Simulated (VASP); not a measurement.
# Sn2SeS (Pmn2_1) in VASP: single point with PBEsol

Aim: the single point of Sn2SeS with PBEsol.

Program: VASP 6.6.1. These are calculated values, not measurements. Logs are shortened: lines on timing, memory, paths and dates and some standing lists are left out, and cuts for length are marked.

## Step 1: The cell of the first run

It takes space group Pmn2_1 (No. 31, orthorhombic). Conventional cell: a = 4.064 Å, b = 11.242 Å, c = 4.327 Å, α = 90.00°, β = 90.00°, γ = 90.00°. Within 3.5 Å of Sn (site symmetry m) lie 5 S at 2.62 to 3.31 Å and 1 Se at 3.35 Å and 2 Sn at 3.45 Å. Within 3.6 Å of Sn (site symmetry m) lie 5 Se at 2.77 to 3.21 Å and 1 S at 3.37 Å and 2 Sn at 3.45 Å. Within 3.5 Å of S (site symmetry m) lie 6 Sn at 2.62 to 3.37 Å. Se (site symmetry m) has 6 Sn at 2.77 to 3.35 Å within 3.6 Å.

## Step 2: Single point, PBEsol

INCAR reads:

```
SYSTEM = Sn2SeS
  ALGO = Normal
  EDIFF = 1E-6
  ENCUT = 520
  GGA = PS
  ISIF = 2
  ISMEAR = 0
  LASPH = .True.
  LCHARG = .True.
  LELF = .True.
  LREAL = .False.
  LVHAR = .True.
  LWAVE = .False.
  NBANDS = 50
  NELM = 100
  PREC = Accurate
  SIGMA = 0.01
```

KPOINTS reads:

```
k-points
0
Gamma
  4 8 8
  0 0 0
```

POSCAR reads:

```
Sn2SeS
1.0
   11.2421225132      0.0000000000      0.0000000000
    0.0000000000      4.0635631664      0.0000000000
    0.0000000000      0.0000000000      4.3274333401
Sn S Se
4 2 2
Direct
    0.1221832792      0.2500000000      0.1144144659
    0.3778167208      0.7500000000      0.6144144659
    0.6124233226      0.2500000000      0.4013615787
    0.8875766774      0.7500000000      0.9013615787
    0.3521669956      0.2500000000      0.0150665538
    0.1478330044      0.7500000000      0.5150665538
    0.8573467950      0.2500000000      0.4691574015
    0.6426532050      0.7500000000      0.9691574015
```

Potentials or basis: VASP PAW PBE potentials, release 64 (Sn_d, S, Se).

Command:

```sh
cat potpaw_PBE.64/Sn_d/POTCAR potpaw_PBE.64/S/POTCAR potpaw_PBE.64/Se/POTCAR > POTCAR
mpirun -np 1 vasp_std > vasp.out
```

OUTCAR:

```text
SYSTEM = Sn2SeS
   EDIFF = 1E-6
   ENCUT = 520
   GGA = PS
   ISIF = 2
   ISMEAR = 0
   LASPH = .True.
   LREAL = .False.
   NELM = 100
   PREC = Accurate

 ion  position               nearest neighbor table
   1  0.122  0.250  0.114-   5 2.62   6 2.69   6 2.69   4 3.45   4 3.45
   2  0.378  0.750  0.614-   6 2.62   5 2.69   5 2.69   3 3.45   3 3.45
   3  0.612  0.250  0.401-   7 2.77   8 2.78   8 2.78   8 3.21   8 3.21   2 3.45   2 3.45
   4  0.888  0.750  0.901-   8 2.77   7 2.78   7 2.78   7 3.21   7 3.21   1 3.45   1 3.45
   5  0.352  0.250  0.015-   1 2.62   2 2.69   2 2.69
   6  0.148  0.750  0.515-   2 2.62   1 2.69   1 2.69
   7  0.857  0.250  0.469-   3 2.77   4 2.78   4 2.78   4 3.21   4 3.21
   8  0.643  0.750  0.969-   4 2.77   3 2.78   3 2.78   3 3.21   3 3.21

  LATTYP: Found a simple orthorhombic cell.
 ALAT       =     4.0635631664
 B/A-ratio  =     1.0649356643
 C/A-ratio  =     2.7665676779

  Lattice vectors:

 A1 = (   0.0000000000,   4.0635631664,   0.0000000000)
 A2 = (   0.0000000000,   0.0000000000,   4.3274333401)
 A3 = (  11.2421225132,   0.0000000000,   0.0000000000)

Analysis of symmetry for initial positions (statically):
=====================================================================
 Subroutine PRICEL returns:
 Original cell was already a primitive cell.

 Routine SETGRP: Setting up the symmetry group for a
 simple orthorhombic supercell.

 Subroutine GETGRP returns: Found  4 space group operations
 (whereof  1 operations were pure point group operations)
 out of a pool of  8 trial point group operations.

The static configuration has the point symmetry C_1 .
 The point group associated with its full space group is C_2v.

Analysis of symmetry for dynamics (positions and initial velocities):
=====================================================================
 Subroutine PRICEL returns:
 Original cell was already a primitive cell.

 Routine SETGRP: Setting up the symmetry group for a
 simple orthorhombic supercell.

 Subroutine GETGRP returns: Found  4 space group operations
 (whereof  1 operations were pure point group operations)
 out of a pool of  8 trial point group operations.

The dynamic configuration has the point symmetry C_1 .
 The point group associated with its full space group is C_2v.

 Subroutine INISYM returns: Found  4 space group operations
 (whereof  1 operations are pure point group operations),
 and found     1 'primitive' translations

----------------------------------------------------------------------------------------

                                     Primitive cell

  volume of cell :     197.6905

  direct lattice vectors                    reciprocal lattice vectors
    11.242122513  0.000000000  0.000000000     0.088951174  0.000000000  0.000000000
     0.000000000  4.063563166  0.000000000     0.000000000  0.246089444  0.000000000
     0.000000000  0.000000000  4.327433340     0.000000000  0.000000000  0.231083860

  length of vectors
    11.242122513  4.063563166  4.327433340     0.088951174  0.246089444  0.231083860

  position of ions in fractional coordinates (direct lattice)
     0.122183279  0.250000000  0.114414466
     0.377816721  0.750000000  0.614414466
     0.612423323  0.250000000  0.401361579
     0.887576677  0.750000000  0.901361579
     0.352166996  0.250000000  0.015066554
     0.147833004  0.750000000  0.515066554
     0.857346795  0.250000000  0.469157401
     0.642653205  0.750000000  0.969157401

  ion indices of the primitive-cell ions
   primitive index   ion index
                 1           1
                 2           2
                 3           3
                 4           4
                 5           5
                 6           6
                 7           7
                 8           8

----------------------------------------------------------------------------------------

 KPOINTS: k-points

Automatic generation of k-mesh.
 Grid dimensions read from file:
 generate k-points for:    4    8    8

 Generating k-lattice:

  Cartesian coordinates                     Fractional coordinates (reciprocal lattice)
     0.022237794  0.000000000  0.000000000     0.250000000  0.000000000  0.000000000
     0.000000000  0.030761180  0.000000000     0.000000000  0.125000000  0.000000000
     0.000000000  0.000000000  0.028885482     0.000000000  0.000000000  0.125000000

  Length of vectors
     0.022237794  0.030761180  0.028885482

  Shift w.r.t. Gamma in fractional coordinates (k-lattice)
     0.000000000  0.000000000  0.000000000

 Subroutine IBZKPT returns following result:
 ===========================================

 Found     75 irreducible k-points:

 Following reciprocal coordinates:
            Coordinates               Weight
  0.000000  0.000000  0.000000      1.000000
  0.250000  0.000000  0.000000      2.000000
  0.500000  0.000000  0.000000      1.000000
  0.000000  0.125000  0.000000      2.000000
  0.250000  0.125000  0.000000      4.000000
  0.500000  0.125000  0.000000      2.000000
[... 16 lines left out ...]
  0.250000  0.250000  0.125000      8.000000
  0.500000  0.250000  0.125000      4.000000
 [... further k-points ...]
   k-points           NKPTS =     75   k-points in BZ     NKDIM =     75   number of bands    NBANDS=     50
   number of dos      NEDOS =    301   number of ions     NIONS =      8
   total plane-waves  NPLWV =  80640
   dimension x,y,z NGX =    84 NGY =   30 NGZ =   32
   dimension x,y,z NGXF=   168 NGYF=   60 NGZF=   64
   ions per type =               4   2   2
   NGX,Y,Z   is equivalent  to a cutoff of  12.42, 12.27, 12.29 a.u.
   NGXF,Y,Z  is equivalent  to a cutoff of  24.84, 24.55, 24.59 a.u.
 SYSTEM =  Sn2SeS
   PREC   = accura    normal or accurate (medium, high low for compatibility)
   ISTART =      0    job   : 0-new  1-cont  2-samecut
   ICHARG =      2    charge: 1-file 2-atom 10-const
   ISPIN  =      1    spin polarized calculation?
   LNONCOLLINEAR =      F non collinear calculations
   LSORBIT =      F    spin-orbit coupling
   LASPH  =      T    aspherical Exc in radial PAW
   ENCUT  =  520.0 eV  38.22 Ry    6.18 a.u.  20.90  7.56  8.05*2*pi/ulx,y,z
   NELM   =    100;   NELMIN=  2; NELMDL= -5     # of ELM steps
   EDIFF  = 0.1E-05   stopping-criterion for ELM
   LREAL  =      F    real-space projection
   EDIFFG = 0.1E-04   stopping-criterion for IOM
   NSW    =      0    number of steps for IOM
   IBRION =     -1    ionic relax: 0-MD 1-quasi-New 2-CG
   NFREE  =      0    steps in history (QN), initial steepest desc. (CG)
   ISIF   =      2    stress and relaxation
   ISYM   =      2    0-nonsym 1-usesym 2-fastsym
   POTIM  = 0.5000    time-step for ionic-motion
   TEBEG  =    0.0;   TEEND  =   0.0 temperature during run
   PSTRESS=    0.0 pullay stress
   NELECT =      80.0000    total number of electrons
   NUPDOWN=      -1.0000    fix difference up-down
   EMIN   =  10.00;   EMAX   =-10.00  energy-range for DOS
   EFERMI =   0.00;   METHOD = LEGACY
   ISMEAR =     0;   SIGMA  =   0.01  broadening in eV -4-tet -1-fermi 0-gaus
   EFERMI_NEDOS =   21; number of points for ismear=-14 and -15
   IALGO  =     38    algorithm
   IMIX   =      4    mixing-type and parameters
     AMIX     =   0.40;   BMIX     =  1.00
     AMIX_MAG =   1.60;   BMIX_MAG =  1.00
  volume/ion in A,a.u.               =      24.71       166.76
  Fermi-wavevector in a.u.,A,eV,Ry     =   1.210904  2.288276 19.950055  1.466288
  Thomas-Fermi vector in A             =   2.346436
   LORBIT       =      0    0 simple, 1 ext, 2 COOP (PROOUT), +10 PAW based schemes
   GGA     = PS    functional components
   LHFCALC =     F    Hartree Fock is set to
   AEXX    =    0.0000 exact exchange contribution
   IVDW    =     0    specifies the selected vdW correction
   LEPSILON=     F    determine dielectric tensor
   LRPA    =     F    only Hartree local field effects (RPA)
 non-spin polarized calculation
 Gauss-broadening in eV      SIGMA  =   0.01
  energy-cutoff  :      520.00
  volume of cell :      197.69
 maximum number of plane-waves:      5376
 NGX is ok and might be reduce to    84
   NGX = 41   NGY = 15   NGZ = 17

 number of electron      80.0000005 magnetization

 Free energy of the ion-electron system (eV)
  ---------------------------------------------------
  ext. energy  EPLUGINS =         0.00000000
  ---------------------------------------------------
  free energy    TOTEN  =       -37.11509982 eV

  energy without entropy =      -37.11509982  energy(sigma->0) =      -37.11509982

 E-fermi :   6.1122     XC(G=0): -10.0970

 val. band max:        6.0370543107   @ k =   0.2500   0.0000   0.3750
 cond. band min:       6.6905400429   @ k =   0.0000   0.0000   0.0000
 fundamental gap:      0.6534857322
 Fermi energy:         6.1121970057

 k-point     1 :       0.0000    0.0000    0.0000
  band No.  band energies     occupation
      1     -15.2401      2.00000
      2     -15.2220      2.00000
      3     -15.2173      2.00000
      4     -15.2137      2.00000
      5     -15.2104      2.00000
      6     -15.1957      2.00000
[... 42 lines left out ...]
     49      10.8719      0.00000
     50      10.9786      0.00000

 k-point     2 :       0.2500    0.0000    0.0000
  band No.  band energies     occupation
      1     -15.2395      2.00000
      2     -15.2226      2.00000
      3     -15.2173      2.00000
      4     -15.2134      2.00000
      5     -15.2104      2.00000
      6     -15.1967      2.00000
[... 42 lines left out ...]
     49      11.0281      0.00000
     50      11.1361      0.00000

 k-point     3 :       0.5000    0.0000    0.0000
  band No.  band energies     occupation
      1     -15.2387      2.00000
      2     -15.2234      2.00000
      3     -15.2173      2.00000
      4     -15.2130      2.00000
      5     -15.2104      2.00000
      6     -15.1984      2.00000
[... 1102 lines left out ...]
     49      10.2965      0.00000
     50      10.6793      0.00000

 k-point    24 :       0.5000    0.2500    0.1250
  band No.  band energies     occupation
      1     -15.2314      2.00000
      2     -15.2266      2.00000
      3     -15.2139      2.00000
      4     -15.2117      2.00000
      5     -15.2069      2.00000
      6     -15.1976      2.00000
[... 42 lines left out ...]
     49      10.3046      0.00000
     50      10.3077      0.00000

 [... further k-points ...]
[... 5 lines left out ...]
  --------------------------------------------------------------------------------------
  -------------------------------------------------------------------------------------
  Total        0.0179920      0.0068738      0.0287191      0.0000000      0.0000000      0.0000000
  in kB        0.1458160      0.0557087      0.2327530      0.0000000      0.0000000      0.0000000
  external PRESSURE =       0.1447593 kB  Pullay stress =       0.0000000 kB

 VOLUME and BASIS-vectors are now :
 -----------------------------------------------------------------------------
  energy-cutoff  :      520.00
  volume of cell :      197.69
      direct lattice vectors                 reciprocal lattice vectors
    11.242122513  0.000000000  0.000000000     0.088951174  0.000000000  0.000000000
     0.000000000  4.063563166  0.000000000     0.000000000  0.246089444  0.000000000
     0.000000000  0.000000000  4.327433340     0.000000000  0.000000000  0.231083860

 POSITION                                       TOTAL-FORCE (eV/Angst)
 -----------------------------------------------------------------------------------
      1.37360      1.01589      0.49512        -0.006204      0.000000     -0.007738
      4.24746      3.04767      2.65884         0.006204      0.000000     -0.007738
      6.88494      1.01589      1.73687        -0.013438      0.000000      0.012784
      9.97825      3.04767      3.90058         0.013438     -0.000000      0.012784
      3.95910      1.01589      0.06520         0.002905      0.000000      0.006464
      1.66196      3.04767      2.22892        -0.002905      0.000000      0.006464
      9.63840      1.01589      2.03025         0.007251      0.000000     -0.011510
      7.22479      3.04767      4.19396        -0.007251      0.000000     -0.011510
 -----------------------------------------------------------------------------------
    total drift:                                0.000000      0.000000     -0.001167

  FREE ENERGIE OF THE ION-ELECTRON SYSTEM (eV)
  ---------------------------------------------------
  free  energy   TOTEN  =       -37.1150998197 eV

  energy  without entropy=      -37.1150998197  energy(sigma->0) =      -37.11509982
```

Run time: 7.5 min. Hardware: 1 thread of Intel Xeon Platinum 8488C (Sapphire Rapids), shared host; peak memory 0.67 GiB.

What came out:

```yaml
Free_energy: -37.1151 eV
Pressure: 0.0 GPa
Largest_force: 0.019 eV/Å
Band_gap_on_the_k_mesh: 0.65 eV (least direct gap 0.95 eV)
```

Forces on the atoms (eV/Å):
```
Sn  -0.006  0.000 -0.008
Sn   0.006  0.000 -0.008
Sn  -0.013  0.000  0.013
Sn   0.013  0.000  0.013
S    0.003  0.000  0.006
S   -0.003  0.000  0.006
Se   0.007  0.000 -0.012
Se  -0.007  0.000 -0.012
```

Caveat: semilocal functionals underestimate gaps, and a narrow one can read as zero; the PAW data sets were made with another functional, which shifts forces and pressure a little; spin-orbit coupling is left out, which moves the levels of the heavy elements. A k mesh can miss the band edges.
